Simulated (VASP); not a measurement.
Output of a VASP run:

OSZICAR:
```
       N       E                     dE             d eps       ncg     rms          rms(c)
DAV:   1    -0.634515637290E+02   -0.63452E+02   -0.73955E-02  7456   0.443E+00    0.281E+00
DAV:   2    -0.677398026391E+02   -0.42882E+01   -0.11887E+01  6832   0.460E+01    0.321E+01
DAV:   3    -0.633774641535E+02    0.43623E+01   -0.47603E+00  6584   0.358E+01    0.252E+00
DAV:   4    -0.633994308642E+02   -0.21967E-01   -0.33730E-01  5680   0.596E+00    0.788E-01
DAV:   5    -0.634037312844E+02   -0.43004E-02   -0.28181E-02  4336   0.197E+00    0.431E-01
DAV:   6    -0.634042949586E+02   -0.56367E-03   -0.43246E-03  4824   0.144E+00    0.455E-01
DAV:   7    -0.634033329444E+02    0.96201E-03   -0.20066E-03  5656   0.102E+00    0.119E-01
DAV:   8    -0.634033845240E+02   -0.51580E-04   -0.54077E-04  4640   0.393E-01    0.838E-02
DAV:   9    -0.634034037322E+02   -0.19208E-04   -0.12430E-04  5520   0.184E-01    0.402E-02
DAV:  10    -0.634034494335E+02   -0.45701E-04   -0.30668E-05  4832   0.587E-02    0.279E-02
DAV:  11    -0.634034959819E+02   -0.46548E-04   -0.16289E-05  4704   0.377E-02    0.118E-02
DAV:  12    -0.634035102642E+02   -0.14282E-04   -0.38106E-06  3664   0.323E-02    0.137E-02
DAV:  13    -0.634034875167E+02    0.22747E-04   -0.16197E-06  3088   0.180E-02    0.944E-03
DAV:  14    -0.634034810690E+02    0.64477E-05   -0.44914E-07  2664   0.103E-02    0.250E-03
DAV:  15    -0.634034681066E+02    0.12962E-04   -0.62775E-07  2880   0.549E-03    0.229E-03
DAV:  16    -0.634034653705E+02    0.27361E-05   -0.23089E-07  2680   0.469E-03    0.196E-03
DAV:  17    -0.634034676292E+02   -0.22587E-05   -0.25325E-07  2752   0.194E-03    0.226E-03
DAV:  18    -0.634034824736E+02   -0.14844E-04   -0.60079E-07  3008   0.531E-03    0.129E-03
DAV:  19    -0.634034968628E+02   -0.14389E-04   -0.16194E-07  2816   0.219E-03    0.813E-04
DAV:  20    -0.634035125880E+02   -0.15725E-04   -0.13629E-07  2712   0.139E-03    0.955E-04
DAV:  21    -0.634035417587E+02   -0.29171E-04   -0.43335E-07  2840   0.226E-03    0.978E-04
DAV:  22    -0.634035616480E+02   -0.19889E-04   -0.57291E-07  2952   0.167E-03    0.837E-04
DAV:  23    -0.634035675324E+02   -0.58844E-05   -0.37040E-07  2696   0.175E-03    0.466E-04
DAV:  24    -0.634035674548E+02    0.77623E-07   -0.85277E-08  2712   0.129E-03
   1 F= -.63403567E+02 E0= -.63403355E+02  d E =-.637296E-03  mag=    20.2670
```

### OUTCAR
```
------------------------ aborting loop because EDIFF is reached ----------------------------------------
  FORCE on cell =-STRESS in cart. coord.  units (eV):
  Direction    XX          YY          ZZ          XY          YZ          ZX
  --------------------------------------------------------------------------------------
  Total       -1.9255257     -1.9255257     -0.2683051      0.0000000      0.0000000      0.0000000
  in kB      -14.6942671    -14.6942671     -2.0475171      0.0000000      0.0000000      0.0000000
  external PRESSURE =     -10.4786838 kB  Pullay stress =       0.0000000 kB
  volume of cell :      209.95
      direct lattice vectors                 reciprocal lattice vectors
     2.833731042  0.000000000  0.000000000     0.352891642  0.000000000  0.000000000
     0.000000000  2.833731042  0.000000000     0.000000000  0.352891642  0.000000000
     0.000000000  0.000000000 26.145365154     0.000000000  0.000000000  0.038247697
 POSITION                                       TOTAL-FORCE (eV/Angst)
 -----------------------------------------------------------------------------------
      1.41687      0.00000      8.08648        -0.000000      0.000000     -0.014335
      0.00000      1.41687      9.46993        -0.000000      0.000000      0.021398
      1.41687      0.00000     10.93305        -0.000000      0.000000     -0.025756
      0.00000      1.41687     12.36410         0.000000      0.000000      0.029382
      1.41687      0.00000     13.78127        -0.000000      0.000000     -0.029382
      0.00000      1.41687     15.21231         0.000000      0.000000      0.025756
      1.41687      0.00000     16.67544         0.000000      0.000000     -0.021398
      0.00000      1.41687     18.05889        -0.000000      0.000000      0.014335
 -----------------------------------------------------------------------------------
    total drift:                                0.000000      0.000000      0.000000
  FREE ENERGIE OF THE ION-ELECTRON SYSTEM (eV)
  ---------------------------------------------------
  free  energy   TOTEN  =       -63.4035674548 eV

  energy  without entropy=      -63.4029301590  energy(sigma->0) =      -63.40335502

 total charge

# of ion       s       p       d       tot
------------------------------------------
    1        0.459   0.341   6.142   6.942
    2        0.481   0.518   6.264   7.263
    3        0.480   0.525   6.218   7.223
    4        0.483   0.533   6.239   7.255
    5        0.483   0.533   6.239   7.255
    6        0.480   0.525   6.218   7.223
    7        0.481   0.518   6.264   7.263
    8        0.459   0.341   6.142   6.942
--------------------------------------------------
tot          3.806   3.834  49.725  57.366

 magnetization (x)

# of ion       s       p       d       tot
------------------------------------------
    1        0.007   0.000   2.940   2.948
    2       -0.018  -0.052   2.411   2.341
    3       -0.011  -0.055   2.494   2.428
    4       -0.015  -0.060   2.350   2.275
    5       -0.015  -0.060   2.350   2.275
    6       -0.011  -0.055   2.494   2.428
    7       -0.018  -0.052   2.411   2.341
    8        0.007   0.000   2.940   2.948
--------------------------------------------------
tot         -0.074  -0.333  20.389  19.983
```
(Selected blocks of OUTCAR.)

### POSCAR
```
Fe(100) slab
1
    2.8337310420     0.0000000000     0.0000000000
    0.0000000000     2.8337310420     0.0000000000
    0.0000000000     0.0000000000    26.1453651541
Fe
8
Direct
  0.5000000000   0.0000000000   0.3092890448
  0.0000000000   0.5000000000   0.3622028583
  0.5000000000   0.0000000000   0.4181641643
  0.0000000000   0.5000000000   0.4728982333
  0.5000000000   0.0000000000   0.5271017667
  0.0000000000   0.5000000000   0.5818358357
  0.5000000000   0.0000000000   0.6377971417
  0.0000000000   0.5000000000   0.6907109552
```

### Question
Reconstruct the remaining input files.

### Answer
This is not unique; one that fits is the input of the run itself, PBE GGA, plane waves, VASP's PBE PAW potentials (set 64).

### KPOINTS
```
Automatic mesh
0
Gamma
10 10 1
0 0 0
```

INCAR:
```
ALGO  =  Normal
DIPOL  =  0.5 0.5 0.5
EDIFF  =  1E-6
ENCUT  =  400
GGA  =  PE
IDIPOL  =  3
ISMEAR  =  1
ISPIN  =  2
LASPH  =  T
LCHARG  =  F
LDIPOL  =  T
LMAXMIX  =  4
LORBIT  =  11
LREAL  =  F
LVHAR  =  T
LWAVE  =  F
MAGMOM  =  8*2.5
NELM  =  100
NELMIN  =  4
PREC  =  Normal
SIGMA  =  0.1
SYSTEM  =  Fe(100) slab
```

POTCAR, in this order: Fe (PBE.64 set). Program: vasp_std. Read from the step before: WAVECAR.

The cell is a thin slab with vacuum, built from Fe (bcc): (100) face.
